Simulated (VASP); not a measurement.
# RPA total energies of MgO, part 3 of 6

Wanted: where the RPA puts the energy minimum of MgO. The scan starts from a database cell, scaled to the smallest volume of the series. The cell is of the rock-salt type, one of the forms listed for this formula. The start is a computed cell from the Materials Project.

VASP 6.6.1, plane waves and PAW; the level of theory is named at each step.

So far. Step 7 (Orbitals for comparison: HSE06, volume ratio 0.92): The run ends at a pressure of 10.93 GPa. Step 8 (Comparison: HSE06, volume ratio 0.92): Its energy is -7.0982 eV an atom, on a zero of its own.

### 9. Orbitals, volume ratio 0.96

This step: LDA; plane waves and PAW (Mg_GW, O_GW) (VASP 6.6.1).

The same chain follows at a volume ratio of 0.96.

File INCAR:

```
SYSTEM = MgO
PREC = Accurate
ENCUT = 560
EDIFF = 1E-08
NELM = 100
ISMEAR = 0
SIGMA = 0.05
LREAL = .FALSE.
ALGO = Normal
GGA = CA
NBANDS = 10
LORBIT = 11
LWAVE = .TRUE.
LCHARG = .FALSE.
KPAR = 4
```

File POSCAR:

```
MgO
1.0
    0.0000000000      2.0686600618      2.0686600618
    2.0686600618      0.0000000000      2.0686600618
    2.0686600618      2.0686600618      0.0000000000
Mg O
1 1
Direct
    0.0000000000      0.0000000000      0.0000000000
    0.5000000000      0.5000000000      0.5000000000
```

File KPOINTS:

```
Automatic mesh
0
Gamma
7 7 7
0 0 0
```

PAW data sets: Mg_GW and O_GW (LDA family, release 64).

Launch:

```console
> mpirun -np 4 vasp_std
```

The program printed:

```text
[... set-up lines as in an earlier step ...]
 entering main loop
       N       E                     dE             d eps       ncg     rms          rms(c)
DAV:   1     0.381909492165E+02    0.38191E+02   -0.55856E+03   432   0.801E+02
DAV:   2    -0.130575972476E+02   -0.51249E+02   -0.46237E+02   424   0.238E+02
DAV:   3    -0.148974399787E+02   -0.18398E+01   -0.18359E+01   588   0.430E+01
DAV:   4    -0.149048294390E+02   -0.73895E-02   -0.73862E-02   488   0.228E+00
[...]
DAV:  10    -0.133188043831E+02    0.83741E-05   -0.19312E-05   462   0.445E-02    0.481E-03
DAV:  11    -0.133188038403E+02    0.54276E-06   -0.26963E-06   608   0.162E-02    0.130E-03
DAV:  12    -0.133188038317E+02    0.86447E-08   -0.35923E-08   462   0.191E-03
   1 F= -.13318804E+02 E0= -.13318804E+02  d E =-.398173E-16
 writing wavefunctions
```

Wall time 2.6 s (4 MPI ranks of Intel Xeon Platinum 8375C at 2.90GHz (Ice Lake), shared host); peak memory 0.45 GiB.

Parts of OUTCAR (step 9):

```text
  Total        0.2415543      0.2415543      0.2415543     -0.0000000     -0.0000000      0.0000000
  in kB       21.8588846     21.8588846     21.8588846     -0.0000000     -0.0000000      0.0000000
  external PRESSURE =      21.8588846 kB  Pullay stress =       0.0000000 kB

 POSITION                                       TOTAL-FORCE (eV/Angst)
 -----------------------------------------------------------------------------------
      0.00000      0.00000      0.00000         0.000000      0.000000      0.000000
      2.06866      2.06866      2.06866        -0.000000     -0.000000     -0.000000
 -----------------------------------------------------------------------------------
    total drift:                               -0.000000     -0.000000      0.000000

  FREE ENERGIE OF THE ION-ELECTRON SYSTEM (eV)
  ---------------------------------------------------
  free  energy   TOTEN  =       -13.3188038317 eV

  energy  without entropy=      -13.3188038317  energy(sigma->0) =      -13.31880383

[... 1 part as in an earlier step ...]

[... 2 further parts left out ...]
[key lines of the parts left out:]
E-fermi :   3.5647
```

The run ends at a pressure of 2.19 GPa.

### 10. Exact exchange, volume ratio 0.96

This step: Hartree-Fock energy on LDA orbitals; plane waves and PAW (Mg_GW, O_GW) (VASP 6.6.1).

Exact exchange at this point.

File INCAR:

```
SYSTEM = MgO
PREC = Accurate
ENCUT = 560
ISMEAR = 0
SIGMA = 0.05
LREAL = .FALSE.
GGA = CA
NBANDS = 10
ALGO = Eigenval
NELM = 1
LHFCALC = .TRUE.
AEXX = 1
ALDAC = 0
AGGAC = 0
PRECFOCK = Normal
LWAVE = .FALSE.
LCHARG = .FALSE.
```

POSCAR is that of step 9.

KPOINTS is that of step 9.

The run starts from files that an earlier step left in the folder.

Launch:

```console
> mpirun -np 4 vasp_std
```

The program printed:

```text
[banner, memory and clock lines left out]
running    4 mpi-ranks, on    1 nodes
[...]
LDA part: xc-table for (Slater(with rela. corr.)+CA(PZ))
 , standard interpolation
 [... a notice as in an earlier step ...]

 found WAVECAR, reading the header
  number of bands has changed, file:    10 present:    12
  trying to continue reading WAVECAR, but it might fail
 POSCAR, INCAR and KPOINTS ok, starting setup
[...]
reading WAVECAR
 random initialization beyond band           10
 the WAVECAR file was read successfully
 initial charge from wavefunction
 entering main loop
       N       E                     dE             d eps       ncg     rms          rms(c)
EIG:   1    -0.210697939471E+02   -0.21070E+02    0.00000E+00     0   0.000E+00
   1 F= -.21069794E+02 E0= -.21069794E+02  d E =-.734191E-23
```

The job ended after 41 s (4 MPI ranks; peak memory 0.46 GiB; 2.6 min of CPU time).

Parts of OUTCAR (step 10):

```text
 POSITION                                       TOTAL-FORCE (eV/Angst)
 -----------------------------------------------------------------------------------
      0.00000      0.00000      0.00000        -0.000000      0.000000     -0.000000
      2.06866      2.06866      2.06866         0.000000     -0.000000      0.000000
 -----------------------------------------------------------------------------------
    total drift:                                0.000000     -0.000000      0.000000

  FREE ENERGIE OF THE ION-ELECTRON SYSTEM (eV)
  ---------------------------------------------------
  free  energy   TOTEN  =       -21.0697939471 eV

  energy  without entropy=      -21.0697939471  energy(sigma->0) =      -21.06979395

[... 2 parts as in an earlier step ...]

[... 1 further part left out ...]
[key lines of the parts left out:]
E-fermi :   3.6286
```

The Hartree-Fock energy on these orbitals is -10.5349 eV an atom.

### 11. Empty bands, volume ratio 0.96

This step: LDA; plane waves and PAW (Mg_GW, O_GW) (VASP 6.6.1).

The empty bands are made again, for the run that follows.

File INCAR:

```
SYSTEM = MgO
PREC = Accurate
ENCUT = 560
ISMEAR = 0
SIGMA = 0.05
LREAL = .FALSE.
GGA = CA
NBANDS = 540
ALGO = Exact
NELM = 1
LWAVE = .TRUE.
LCHARG = .FALSE.
LOPTICS = .TRUE.
NEDOS = 1000
CSHIFT = 0.1
```

POSCAR is that of step 10.

KPOINTS is that of step 10.

Launch:

```console
> mpirun -np 4 vasp_std
```

The program printed:

```text
[banner, memory and clock lines left out]
running    4 mpi-ranks, on    1 nodes
[...]
LDA part: xc-table for (Slater(with rela. corr.)+CA(PZ))
 , standard interpolation
 found WAVECAR, reading the header
  number of bands has changed, file:    10 present:   540
  trying to continue reading WAVECAR, but it might fail
 POSCAR, INCAR and KPOINTS ok, starting setup
[...]
reading WAVECAR
 random initialization beyond band           10
 the WAVECAR file was read successfully
 initial charge from wavefunction
 entering main loop
       N       E                     dE             d eps       ncg     rms          rms(c)
DIA:   1    -0.133188038320E+02   -0.13319E+02    0.00000E+00     0   0.000E+00
   1 F= -.13318804E+02 E0= -.13318804E+02  d E =-.667947E-68
 writing wavefunctions
 optical routines
 imaginary and real dielectric function
 recalculating local potential from charge density
 direction            1
 direction            2
 direction            3
```

It took 6.8 s on 4 MPI ranks; peak memory 0.64 GiB.

From OUTCAR (step 11):

```text
  Total        0.2426731      0.2426731      0.2426731      0.0000000      0.0000000      0.0000000
  in kB       21.9601238     21.9601238     21.9601238      0.0000000      0.0000000      0.0000000
  external PRESSURE =      21.9601238 kB  Pullay stress =       0.0000000 kB

 POSITION                                       TOTAL-FORCE (eV/Angst)
 -----------------------------------------------------------------------------------
      0.00000      0.00000      0.00000        -0.000000      0.000000     -0.000000
      2.06866      2.06866      2.06866         0.000000     -0.000000      0.000000
 -----------------------------------------------------------------------------------
    total drift:                               -0.000000     -0.000000      0.000000

  FREE ENERGIE OF THE ION-ELECTRON SYSTEM (eV)
  ---------------------------------------------------
  free  energy   TOTEN  =       -13.3188038320 eV

  energy  without entropy=      -13.3188038320  energy(sigma->0) =      -13.31880383

[... 1 part as in an earlier step ...]

[... 2 further parts left out ...]
[key lines of the parts left out:]
E-fermi :   3.9030
```

WAVECAR now holds 540 bands for 8 electrons.

### 12. RPA correlation, volume ratio 0.96

This step: RPA correlation on LDA orbitals; plane waves and PAW (Mg_GW, O_GW) (VASP 6.6.1).

RPA correlation at this point.

File INCAR:

```
SYSTEM = MgO
PREC = Accurate
ENCUT = 560
ISMEAR = 0
SIGMA = 0.05
LREAL = .FALSE.
GGA = CA
NBANDS = 540
ALGO = ACFDT
ENCUTGW = 200
NOMEGA = 12
PRECFOCK = Fast
LWAVE = .FALSE.
LCHARG = .FALSE.
```

POSCAR is that of step 11.

KPOINTS is that of step 11.

Launch:

```console
> mpirun -np 4 vasp_std
```

The program printed:

```text
[banner, memory and clock lines left out]
running    4 mpi-ranks, on    1 nodes
[...]
LDA part: xc-table for (Slater(with rela. corr.)+CA(PZ))
 , standard interpolation
 found WAVECAR, reading the header
 POSCAR, INCAR and KPOINTS ok, starting setup
[...]
reading WAVECAR
 the WAVECAR file was read successfully
 initial charge from wavefunction
 available memory per node:    178.90 GB, setting MAXMEM to    183190

 The Fermi energy was updated, please check that it is located mid-gap
 values below the HOMO (VB) or above the LUMO (CB) will cause erroneous energies
 E-fermi :   5.8939

 the WAVEDER file was read successfully
 set NWRITE>2 for more details about minimax calculation
 number of imaginary grid points requested:      12
 number of distinct grids requested:  1
 quadrature errors minimized for energies in [ 0.520E+01, 0.564E+03 ]
 bosonic grid (T=0, re) determined with error: 0.2143E-08
 bosonic grid (re): 0.2143E-08
       1.1186       3.5851       6.8024      11.4967      18.7990
[...]
NQ=  14   -0.2857    0.2857    0.0000,
|.........|.........|.........|.........
 performed     123536000 updates of chi_q(r,r)
 total number of BLAS operations      13162.58 Gflops
NQ=  15    0.4286    0.4286    0.0000,
|.........|.........|.........|.........
 performed     132360000 updates of chi_q(r,r)
 total number of BLAS operations      14112.54 Gflops
NQ=  16   -0.4286    0.4286    0.0000,
|.........|.........|.........|.........
 performed     141184000 updates of chi_q(r,r)
 total number of BLAS operations      15030.02 Gflops
NQ=  17    0.4286    0.2857    0.1429,
|.........|.........|.........|.........
 performed     150008000 updates of chi_q(r,r)
 total number of BLAS operations      16013.03 Gflops
NQ=  18   -0.4286    0.2857    0.1429,
|.........|.........|.........|.........
 performed     158832000 updates of chi_q(r,r)
 total number of BLAS operations      16930.51 Gflops
NQ=  19   -0.4286    0.4286    0.1429,
|.........|.........|.........|.........
 performed     167656000 updates of chi_q(r,r)
 total number of BLAS operations      17769.28 Gflops
NQ=  20   -0.2857    0.4286    0.1429,
|.........|.........|.........|.........
 performed     176480000 updates of chi_q(r,r)
 total number of BLAS operations      18623.51 Gflops
 entering main loop
```

The job ended after 4.8 min (4 MPI ranks; peak memory 2.3 GiB).

From OUTCAR (step 12):

```text
      cutoff energy     smooth cutoff   RPA   correlation   Hartree contr. to MP2
---------------------------------------------------------------------------------
            200.000           160.000      -10.3806708133      -16.5327088681
            190.476           152.381      -10.2381631394      -16.3392242784
            181.406           145.125      -10.0892315404      -16.1332712534
            172.768           138.214       -9.9337129251      -15.9143036598
            164.541           131.632       -9.7719350073      -15.6825820576
            156.705           125.364       -9.6039800161      -15.4380997621
            149.243           119.394       -9.4305350389      -15.1816774617
            142.136           113.709       -9.2520458900      -14.9138802817
  linear regression

[... 2 parts as in an earlier step ...]

[... 2 further parts left out ...]
[key lines of the parts left out:]
E-fermi :   5.8939
```

Extrapolated by the program to an infinite response cutoff, the correlation energy is -6.0248 eV an atom, -26 meV against the point before. With exact exchange the total is -16.5597 eV an atom.

### 13. Comparison: r2SCAN, volume ratio 0.96

This step: r2SCAN; plane waves and PAW (Mg_GW, O_GW) (VASP 6.6.1).

The comparison at this point.

File INCAR:

```
SYSTEM = MgO
PREC = Accurate
ENCUT = 560
EDIFF = 1E-06
NELM = 100
ISMEAR = 0
SIGMA = 0.05
LREAL = .FALSE.
ALGO = Normal
METAGGA = R2SCAN
LASPH = .TRUE.
NBANDS = 10
LWAVE = .FALSE.
LCHARG = .FALSE.
KPAR = 4
```

POSCAR is that of step 12.

KPOINTS is that of step 12.

Launch:

```console
> mpirun -np 4 vasp_std
```

The program printed:

```text
[banner, memory and clock lines left out]
running    4 mpi-ranks, on    1 nodes
[...]
[... a notice as in an earlier step ...]

 LDA part: xc-table for (None), standard interpolation
 POSCAR, INCAR and KPOINTS ok, starting setup
[...]
entering main loop
       N       E                     dE             d eps       ncg     rms          rms(c)
DAV:   1    -0.239407349084E+01   -0.23941E+01   -0.57583E+03   432   0.823E+02
DAV:   2    -0.559374290677E+02   -0.53543E+02   -0.48418E+02   424   0.250E+02
DAV:   3    -0.579111008436E+02   -0.19737E+01   -0.19695E+01   590   0.450E+01
DAV:   4    -0.579189981352E+02   -0.78973E-02   -0.78941E-02   490   0.234E+00
[...]
DAV:  10    -0.540991253293E+02   -0.11168E-03   -0.16795E-04   448   0.127E-01    0.119E-02
DAV:  11    -0.540991333667E+02   -0.80374E-05   -0.45407E-05   622   0.633E-02    0.819E-03
DAV:  12    -0.540991341773E+02   -0.81063E-06   -0.50299E-06   386   0.273E-02
   1 F= -.54099134E+02 E0= -.54099134E+02  d E =-.160171E-12
```

Wall time 7.8 s (4 MPI ranks); peak memory 0.5 GiB.

From OUTCAR (step 13):

```text
  Total        0.7148250      0.7148250      0.7148250      0.0000000     -0.0000000      0.0000000
  in kB       64.6863965     64.6863965     64.6863965      0.0000000     -0.0000000      0.0000000
  external PRESSURE =      64.6863965 kB  Pullay stress =       0.0000000 kB

  FREE ENERGIE OF THE ION-ELECTRON SYSTEM (eV)
  ---------------------------------------------------
  free  energy   TOTEN  =       -54.0991341773 eV

  energy  without entropy=      -54.0991341773  energy(sigma->0) =      -54.09913418

[... 3 parts as in an earlier step ...]

[... 1 further part left out ...]
[key lines of the parts left out:]
E-fermi :   3.4607
```

Its energy is -27.0496 eV an atom, on a zero of its own.

### 14. Orbitals for comparison: HSE06, volume ratio 0.96

This step: LDA; plane waves and PAW (Mg_GW, O_GW) (VASP 6.6.1).

Starting orbitals, as before.

File INCAR:

```
SYSTEM = MgO
PREC = Accurate
ENCUT = 560
EDIFF = 1E-05
NELM = 100
ISMEAR = 0
SIGMA = 0.05
LREAL = .FALSE.
ALGO = Normal
GGA = CA
NBANDS = 10
LORBIT = 11
LWAVE = .TRUE.
LCHARG = .FALSE.
KPAR = 4
```

POSCAR is that of step 13.

KPOINTS is that of step 13.

Launch:

```console
> mpirun -np 4 vasp_std
```

The program printed:

```text
[... set-up lines as in an earlier step ...]
 entering main loop
       N       E                     dE             d eps       ncg     rms          rms(c)
[... 9 cycles as in an earlier step ...]
DAV:  10    -0.133188043825E+02    0.83746E-05   -0.19307E-05   446   0.445E-02
   1 F= -.13318804E+02 E0= -.13318804E+02  d E =-.330908E-16
 writing wavefunctions
```

Wall time 2.4 s (4 MPI ranks); peak memory 0.46 GiB; 6.7 s of CPU time.

OUTCAR, selected parts (step 14):

```text
  Total        0.2535992      0.2535992      0.2535992      0.0000000      0.0000000      0.0000000
  in kB       22.9488557     22.9488557     22.9488557      0.0000000      0.0000000      0.0000000
  external PRESSURE =      22.9488557 kB  Pullay stress =       0.0000000 kB

 POSITION                                       TOTAL-FORCE (eV/Angst)
 -----------------------------------------------------------------------------------
      0.00000      0.00000      0.00000        -0.000000     -0.000000      0.000000
      2.06866      2.06866      2.06866         0.000000      0.000000     -0.000000
 -----------------------------------------------------------------------------------
    total drift:                               -0.000000     -0.000000      0.000000

  FREE ENERGIE OF THE ION-ELECTRON SYSTEM (eV)
  ---------------------------------------------------
  free  energy   TOTEN  =       -13.3188043825 eV

  energy  without entropy=      -13.3188043825  energy(sigma->0) =      -13.31880438

[... 2 parts as in an earlier step ...]

[... 1 further part left out ...]
[key lines of the parts left out:]
E-fermi :   3.5640
```

The run ends at a pressure of 2.29 GPa.

### 15. Comparison: HSE06, volume ratio 0.96

This step: HSE06; plane waves and PAW (Mg_GW, O_GW) (VASP 6.6.1).

The comparison at this point.

File INCAR:

```
SYSTEM = MgO
PREC = Accurate
ENCUT = 560
EDIFF = 1E-06
NELM = 100
ISMEAR = 0
SIGMA = 0.05
LREAL = .FALSE.
ALGO = Normal
LHFCALC = .TRUE.
AEXX = 0.25
GGA = PE
HFSCREEN = 0.2
LASPH = .TRUE.
NBANDS = 10
PRECFOCK = Fast
LWAVE = .FALSE.
LCHARG = .FALSE.
KPAR = 4
```

POSCAR is that of step 14.

KPOINTS is that of step 14.

The run starts from files that an earlier step left in the folder.

Launch:

```console
> mpirun -np 4 vasp_std
```

The program printed:

```text
[... set-up lines as in an earlier step ...]
 entering main loop
       N       E                     dE             d eps       ncg     rms          rms(c)
DAV:   1    -0.142616227724E+02   -0.14262E+02   -0.91899E-01   422   0.126E+01    0.691E-01
DAV:   2    -0.142527265288E+02    0.88962E-02   -0.22428E-02   596   0.241E+00    0.349E-01
DAV:   3    -0.142508481231E+02    0.18784E-02   -0.11169E-02   622   0.946E-01    0.240E-01
DAV:   4    -0.142505147159E+02    0.33341E-03   -0.33815E-04   508   0.238E-01    0.147E-01
[...]
DAV:   8    -0.142502119642E+02    0.65758E-05   -0.31517E-06   456   0.232E-02    0.140E-02
DAV:   9    -0.142502099207E+02    0.20435E-05   -0.82029E-07   220   0.171E-02    0.819E-03
DAV:  10    -0.142502092886E+02    0.63215E-06   -0.34447E-07   218   0.108E-02
   1 F= -.14250209E+02 E0= -.14250209E+02  d E =-.398827E-16
```

The job ended after 84 s (4 MPI ranks; peak memory 0.89 GiB).

OUTCAR, selected parts (step 15):

```text
 POSITION                                       TOTAL-FORCE (eV/Angst)
 -----------------------------------------------------------------------------------
      0.00000      0.00000      0.00000        -0.000000      0.000000      0.000000
      2.06866      2.06866      2.06866         0.000000     -0.000000     -0.000000
 -----------------------------------------------------------------------------------
    total drift:                                0.000019      0.000008      0.000173

  FREE ENERGIE OF THE ION-ELECTRON SYSTEM (eV)
  ---------------------------------------------------
  free  energy   TOTEN  =       -14.2502092886 eV

  energy  without entropy=      -14.2502092886  energy(sigma->0) =      -14.25020929

[... 2 parts as in an earlier step ...]

[... 1 further part left out ...]
[key lines of the parts left out:]
E-fermi :   2.6408
```

Its energy is -7.1251 eV an atom, on a zero of its own.

(Part 3 of 6 ends here.)

[Lines on the potential files, build, host, timing and source positions are cut from VASP's logs without a mark.]

[Logs are printed without paths, hosts, clocks, repeated set-up lines and the standing remarks that a program may print on its own settings, such as how far it seeks lower states.]

[Hosts, paths, dates, database ids (printed as entryN), source tags and the programs' standing remarks are cut or masked in the printed files.]

[Pressures printed for these runs are not shown converged in the cutoff: they can be off by several GPa and have the wrong sign.]
